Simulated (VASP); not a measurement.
Computed with HSE06 screened hybrid, VASP's PBE PAW potentials (set 64) (plane waves; VASP 6.6.1).

The input files of a VASP run:

POSCAR:
```
Al36HN36
1.0
  4.6932676572  -8.1289780179   0.0000000000
  4.6932676572   8.1289780179   0.0000000000
  0.0000000000   0.0000000000  10.0192026156
Al N H
36 36 1
Cartesian
  1.5718483609  -0.9235498668   2.4824447099
  1.5815114686   0.8953225564   0.0192372307
  1.5284881359  -1.0275350838   7.5866012415
  1.5399257019   0.9192831361   4.8216474009
  3.1521010211   1.8124290359   2.4826472421
  3.1403340027   3.6284069161   0.0143836715
  3.2201117507   1.9018311744   7.5861483866
  3.1354776637   3.6181686715   4.9940129444
  4.7092642752   4.5084620999   2.5035277012
  4.6867453842   6.3078534996   0.0148288327
  4.7063426104   4.5102698294   7.5108292333
  4.6931812617   6.3165457890   4.9942378846
  3.1400141560  -3.6210304839   2.4943062555
  3.1484309388  -1.8218817879   0.0068347113
  3.1446020119  -3.6266181581   7.5016728082
  3.1318927511  -1.8134383997   4.9888829334
  4.7022507409  -0.9071653889   2.5008100085
  4.7178536665   0.8957439951   0.0063465306
  4.6992636746  -0.9048603968   7.5225418605
  4.7031624443   0.9062302061   4.9884354387
  6.2722911885   1.8025647966   2.4943198746
  6.2734033752   3.6053479620  10.0108666741
  6.2784352278   1.8022684368   7.5017277145
  6.2666476989   3.6095037167   4.9999113893
  4.6859738593  -6.3171140549   2.4741047687
  4.7118461126  -4.5187238673  10.0025050584
  4.6823505492  -6.3144088148   7.5021684342
  4.7011488025  -4.5070517791   4.9902148320
  6.2670440730  -3.6126586925   2.4959519617
  6.2631625046  -1.8081483648  10.0185373295
  6.2660904738  -3.5989777843   7.5114444334
  6.2581700383  -1.8052248429   4.9981640243
  7.8275786590  -0.9095810545   2.4964616645
  7.8355698999   0.8907784471  10.0020365595
  7.8157335306  -0.9150805268   7.5115091544
  7.8199854719   0.8945722070   4.9905702542
  1.5645176205  -0.9059980652   4.4044941147
  1.5732728691   0.8999342963   1.9335523461
  1.5679136990  -0.9145994019   9.4583531891
  1.6740367770   0.8424967138   6.8753711202
  3.1333072916   1.8103682700   4.4046856198
  3.1408590479   3.6165833973   1.9180861529
  3.1420555411   1.8118268843   9.4577925466
  3.1351425972   3.6316201629   6.9193065310
  4.7042404902   4.5117214860   4.4209661868
  4.6972479588   6.3126765344   1.9182216807
  4.7076558060   4.5097654726   9.4247785736
  4.6816737063   6.3103597830   6.9192945480
  3.1361780935  -3.6146975898   4.4170290620
  3.1407999592  -1.8147523823   1.9149258950
  3.1455104150  -3.6211395626   9.4145722284
  3.1200676666  -1.8013041255   6.9231828252
  4.6919913015  -0.9011307421   4.4209941083
  4.7082923586   0.8989427285   1.9148188168
  4.6974066504  -0.9045519468   9.4301854133
  4.6861478106   0.9104225736   6.9236205862
  6.2647288602   1.8034332796   4.4168979056
  6.2714105208   3.6060848278   1.9086040858
  6.2750118706   1.7983170829   9.4145635918
  6.2703428188   3.6071278594   6.9189476882
  4.6745796103  -6.3102574058   4.3979325279
  4.7051082853  -4.5199034397   1.8975492132
  4.7294500602  -6.3419086483   9.3954845683
  4.7209867310  -4.5363795491   6.9121141442
  6.2640176860  -3.6127970851   4.4152617247
  6.2633449868  -1.8087324262   1.9132607727
  6.2715528981  -3.6127329264   9.4228227582
  6.2508541427  -1.8009072517   6.9178124264
  7.8267677769  -0.9064013869   4.4156071968
  7.8327392907   0.8965639806   1.8974792842
  7.8299136742  -0.9126091135   9.4229161181
  7.8552722779   0.8922048405   6.9121711725
  2.5199373808   0.3515116473   6.5184373647
```

KPOINTS:
```
Automatic mesh
0
Gamma
1 1 1
0 0 0
```

### INCAR
```
# general
SYSTEM    =  Al36HN36
PREC      =  Normal
ENCUT     =  400
LREAL     =  Auto
LASPH     =  .TRUE.
ISYM      =  0
NELECT    =  288.0

# electronic loop
EDIFF     =  1E-5
NELM      =  50
NELMIN    =  4
ALGO      =  Normal

# smearing
ISMEAR    =  0
SIGMA     =  0.05

# functional
GGA       =  PE
LHFCALC   =  .TRUE.
AEXX      =  0.25
HFSCREEN  =  0.2
PRECFOCK  =  Fast

# ions
ISIF      =  0

# output
LWAVE     =  .FALSE.
LCHARG    =  .FALSE.
```

POTCAR, in this order: Al N H (PBE.64 set). Program: vasp_gam. Read from the step before: WAVECAR.

The cell is charged, with a uniform compensating background. The supercell is sampled at Γ alone, which is coarse: total energies, pressure and levels can be off, energies of defects by several tenths of an eV.

Task: Estimate the energy per atom (σ→0), largest force.

Result: 
```json
{
  "energy per atom (σ→0)": "-8.721 eV/atom",
  "largest_force": "0.378 eV/Å"
}
```

### OSZICAR
```
...
DAV:   4    -0.636632627228E+03    0.74402E-02   -0.32796E-03   412   0.129E-01    0.124E+01
DAV:   5    -0.636630281244E+03    0.23460E-02   -0.81991E-04   407   0.642E-02    0.725E+00
DAV:   6    -0.636629488001E+03    0.79324E-03   -0.21601E-04   415   0.383E-02    0.420E+00
DAV:   7    -0.636629226142E+03    0.26186E-03   -0.77296E-05   407   0.243E-02    0.242E+00
DAV:   8    -0.636629145495E+03    0.80647E-04   -0.22544E-05   260   0.144E-02    0.142E+00
DAV:   9    -0.636629121300E+03    0.24195E-04   -0.15208E-05   215   0.118E-02    0.812E-01
DAV:  10    -0.636629116774E+03    0.45260E-05   -0.57200E-06   223   0.663E-03
   1 F= -.63662912E+03 E0= -.63662912E+03  d E =-.644811E-14
```

The cell is a supercell with a defect, built from AlN (wurtzite): H_i, charge +1. The cell's shape comes from a PBE relaxation. The run is not spin-polarised, so no state with unpaired spins was tried.
